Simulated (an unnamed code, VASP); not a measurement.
# Cross-check of WS2 between VASP and the unnamed code, part 3 of 3

Aim: how closely do two programs agree when they are given the same cell, functional and k mesh? The cell is taken from a series of runs on this material, whose earlier steps may have relaxed, scaled, displaced or heated it; both programs get it as it stands.

VASP 6.6.1 and the unnamed code.

So far: Set-up; the unnamed code: zone-centre phonons, PBEsol, pair 1; VASP: zone-centre phonons, PBEsol, pair 1; Differences; VASP: zone-centre phonons, PBEsol, pair 2; the unnamed code: zone-centre phonons, PBEsol, pair 2.

### Step 8. VASP: zone-centre phonons, PBEsol, pair 3

Level of this step: PBEsol, no spin polarisation; plane waves and PAW (W, S) (VASP).

Second derivatives magnify differences that forces hide, and they need a tight electronic threshold.

INCAR reads:

```
SYSTEM = WS2
PREC = Accurate
ENCUT = 600
EDIFF = 1E-08
NELM = 120
ISMEAR = 0
SIGMA = 0.01
LREAL = .FALSE.
ALGO = Normal
GGA = PS
NBANDS = 15
LASPH = .TRUE.
LORBIT = 11
LWAVE = .FALSE.
LCHARG = .FALSE.
ISIF = 2
IBRION = 8
GGA_COMPAT = .FALSE.
EFERMI = MIDGAP
NELMDL = -8
KPAR = 2
```

POSCAR reads:

```
WS2
1.0
    3.1458467052      0.0000000000      0.0000000000
   -1.5729233526      2.7516269947      0.0000000000
    0.0000000000      0.0000000000     30.0000000000
W S
1 2
Direct
    0.3337258458      0.6674516917      0.3333333333
    0.6664704104      0.3329408208      0.3853707455
    0.6664704104      0.3329408208      0.2812959211
```

KPOINTS reads:

```
Automatic mesh
0
Gamma
12 12 1
0 0 0
```

Potentials, in the order of the species: W and S (PBE family, release 64).

Started as:

```bash
mpirun -np 2 vasp_std
```

Numbers of over 12 decimals in the logs are rounded to 6 here.

The log of the run:

```text
[... set-up lines as in an earlier step ...]
 entering main loop
       N       E                     dE             d eps       ncg     rms          rms(c)
DAV:   1     0.147232304386E+03    0.14723E+03   -0.62010E+03  1290   0.953E+02
DAV:   2    -0.711629674215E+01   -0.15435E+03   -0.14325E+03  2210   0.169E+02
DAV:   3    -0.262536646865E+02   -0.19137E+02   -0.18907E+02  1837   0.750E+01
DAV:   4    -0.266600049381E+02   -0.40634E+00   -0.40425E+00  1727   0.135E+01
[...]
DAV:  28    -0.253046222917E+02   -0.51467E-07    0.57917E-10  1429   0.525E-05    0.319E-05
DAV:  29    -0.253046223148E+02   -0.23063E-07    0.68286E-10  1149   0.371E-05    0.143E-05
DAV:  30    -0.253046223194E+02   -0.46612E-08    0.78631E-10  1366   0.213E-05
   1 F= -.25304622E+02 E0= -.25304622E+02  d E =0.000000E+00
 Linear response reoptimize wavefunctions to high precision
DAV:   1    -0.253046223206E+02   -0.11914E-08    0.81842E-10  1170   0.886E-06
DAV:   2    -0.253046223206E+02   -0.17280E-10    0.82213E-10  1408   0.359E-06
 Linear response DOF=           6
 Linear response progress:
[...]
RMM:  16    -0.926683036853E-01    0.10251E-08   -0.25647E-07  2140   0.131E-04    0.228E-07
RMM:  17    -0.926683047028E-01   -0.10175E-08   -0.26235E-07  2102   0.131E-04    0.128E-07
RMM:  18    -0.926683043618E-01    0.34095E-09   -0.26233E-07  2125   0.131E-04    0.871E-08
 first order change of Fermi-energy  -0.36401E-02
 force on displaced ion       2 direction 2 :   0.000 -10.633   0.166
 Linear response progress:
  Degree of freedom:   6/  6
       N       E                     dE             d eps       ncg     rms          rms(c)
RMM:   1    -0.161435836660E+00   -0.16144E+00    0.17904E-02  3052   0.216E+00
RMM:   2    -0.157939556763E+00    0.34963E-02   -0.32623E-03  2111   0.430E-01    0.360E-01
RMM:   3    -0.157834160769E+00    0.10540E-03   -0.41344E-04  2192   0.127E-01    0.261E-01
RMM:   4    -0.157985014335E+00   -0.15085E-03   -0.27920E-04  2178   0.799E-02    0.462E-02
[...]
RMM:  23    -0.157978155804E+00    0.86192E-10   -0.26217E-07  2044   0.957E-05    0.155E-07
RMM:  24    -0.157978156898E+00   -0.10939E-08   -0.26713E-07  2030   0.957E-05    0.161E-07
RMM:  25    -0.157978156598E+00    0.29943E-09   -0.26031E-07  1938   0.956E-05    0.605E-08
 first order change of Fermi-energy   0.14782E+01
 force on displaced ion       2 direction 3 :  -0.000   0.168 -18.756
 Linear response finished
```

Parts of OUTCAR (step 8):

```text
  Total       -0.3118507     -0.9539734     -0.0842620      0.0000000      0.0000000      0.0000000
  in kB       -1.9240173     -5.8857051     -0.5198693      0.0000000      0.0000000      0.0000000
  external PRESSURE =      -2.7765306 kB  Pullay stress =       0.0000000 kB

 POSITION                                       TOTAL-FORCE (eV/Angst)
 -----------------------------------------------------------------------------------
     -0.00000      1.83658     10.00000         0.000000      0.001113      0.000000
      1.57292      0.91613     11.56112        -0.000000     -0.000556     -0.024262
      1.57292      0.91613      8.43888        -0.000000     -0.000556      0.024262
 -----------------------------------------------------------------------------------
    total drift:                               -0.000000      0.000316     -0.000000

[... 1 part as in an earlier step ...]

[... 1 further part left out ...]
```

### Step 9. The unnamed code: zone-centre phonons, PBEsol, pair 3

The same cell, functional and mesh now go to the unnamed code, which takes its cutoff from its data sets.

The cell is taken from a series of runs on this material, whose earlier steps may have relaxed, scaled, displaced or heated it; both programs get it as it stands.

input.yaml reads:

```yaml
crystal:
  lattice:
    - [3.1458467052, 0.0, 0.0]
    - [-1.5729233526, 2.7516269947, 0.0]
    - [0.0, 0.0, 30.0]
  atoms:
    - { symbol: W, position: [0.3337258458, 0.6674516917, 0.3333333333] }
    - { symbol: S, position: [0.6664704104, 0.3329408208, 0.3853707455] }
    - { symbol: S, position: [0.6664704104, 0.3329408208, 0.2812959211] }
  periodic: [true, true, false]
kpoints:
  mp_grid: { grid: [12, 12, 1] }
hamiltonian:
  xc: pbesol
  pseudopotentials: { kind: paw, paw: { folder: soft_1 }, xc_functional: pbe }
scf:
  occupations: { method: fixed }
output:
  eigenvalues: true
phonons:
  method: dfpt
```

Started as:

```bash
dft run input.yaml --threads 4 --pin off --max-ram 16384MiB --backend cpu --events-out ev --progress --plain --runs-dir out
```

The log of the run:

```text
[...]
Crystal: 3 atoms, lattice volume = 259.686 Å³
Basis set: ecut = 420 eV, 5025 PW (Γ), exchange–correlation on 48×48×432 points (8 copies of the dense FFT grid, shifted against one another)
Bands: 17, of which v1, the nominal top of the filled ones, is band 13 counted from 1 (12 counted from 0)
Symmetry: 4 space group operations
k-points: 43 of 144 (irreducible under 2 space group operations, time reversal used)
[...]
k-point 2: bands = [... 9 lower, -8.1503, -7.9345, -7.1475, -6.1526, -3.3773, -2.9057, -2.9008, -2.0565]
  k-point 42: bands = [... 9 lower, -9.3523, -9.0942, -7.6301, -6.4023, -3.2694, -2.3259, -2.2968, -0.5439]
[...]
ASR residual: 2.571e-4 → 0.000e0 eV/Å²; symmetrization residual: 7.044e-6 eV/Å²
  ASR residual per site (eV/Å²): 2.57e-4 5.04e-5 5.04e-5
  Γ frequencies (cm⁻¹): 0.00 0.00 0.00 293.23 294.92 352.37 354.84 415.46 435.50
[...]
[key lines of the parts left out:]
SCF converged after 10 iterations
Free energy (F): -12030.065939 eV
Fermi energy:    -5.761347 eV
```

It took 38 s on 4 threads of Arm Neoverse V2, shared host; peak memory 1 GiB.

### Step 10. Side by side

What differs besides the data sets and the points named for the pairs above, as far as they apply: the data sets hold 26 valence electrons in the unnamed code (on its PAW soft_1 files) and 18 in VASP. Total energies have different zeros and are not compared.

Compared:

```csv
quantity,unnamed code,VASP,difference
optical mode 1 (cm⁻¹),293.2,295.2,-0.65 %
optical mode 2 (cm⁻¹),294.9,296.9,-0.66 %
optical mode 3 (cm⁻¹),352.4,354.5,-0.60 %
optical mode 4 (cm⁻¹),354.8,357.0,-0.61 %
optical mode 5 (cm⁻¹),415.5,419.7,-1.01 %
optical mode 6 (cm⁻¹),435.5,437.7,-0.50 %
```

Modes are paired by rising frequency, not by their patterns, so a pair may set unlike modes beside each other; they are those without the splitting of longitudinal modes. Where the cell holds vacuum, a pressure given here is an average over it and none of the material.

### Step 11. Outcome

```json
{
 "r.m.s. difference of the optical zone-centre modes, each program's sorted by frequency (zone-centre phonons, PBEsol, pair 1)": "2.6 cm⁻¹",
 "difference in optical mode 5 (zone-centre phonons, PBEsol, pair 1)": "-1.0 %",
 "r.m.s. difference of the optical zone-centre modes, each program's sorted by frequency (zone-centre phonons, PBEsol, pair 2)": "2.6 cm⁻¹",
 "difference in optical mode 5 (zone-centre phonons, PBEsol, pair 2)": "-1.0 %",
 "r.m.s. difference of the optical zone-centre modes, each program's sorted by frequency (zone-centre phonons, PBEsol, pair 3)": "2.6 cm⁻¹",
 "difference in optical mode 5 (zone-centre phonons, PBEsol, pair 3)": "-1.0 %"
}
```

What this shows: The r.m.s. difference of the optical zone-centre modes, each program's sorted by frequency is 2.6 cm⁻¹ (zone-centre phonons, PBEsol, pair 1). The data sets hold unlike numbers of valence electrons (26 in the unnamed code and 18 in VASP), so part of the differences may come from the potentials. Among the rows given in per cent, the largest difference of the zone-centre phonons, PBEsol, pair 1 pair is in optical mode 5, -1.0 %. Among the rows given in per cent, the largest difference of the zone-centre phonons, PBEsol, pair 2 pair is in optical mode 5, -1.0 %. Among the rows given in per cent, the largest difference of the zone-centre phonons, PBEsol, pair 3 pair is in optical mode 5, -1.0 %. How closely two codes agree says nothing of how well the functional describes the real material.

[Lines on the potential files, build, host, timing and source positions are cut from VASP's logs without a mark.]

[Logs are printed without paths, hosts, clocks, repeated set-up lines and the standing remarks that a program may print on its own settings, such as how far it seeks lower states.]

[Hosts, paths, dates, database ids (printed as entryN), source tags and the programs' standing remarks are cut or masked in the printed files.]

[VASP runs that did not converge can be left out without a line of their own.]
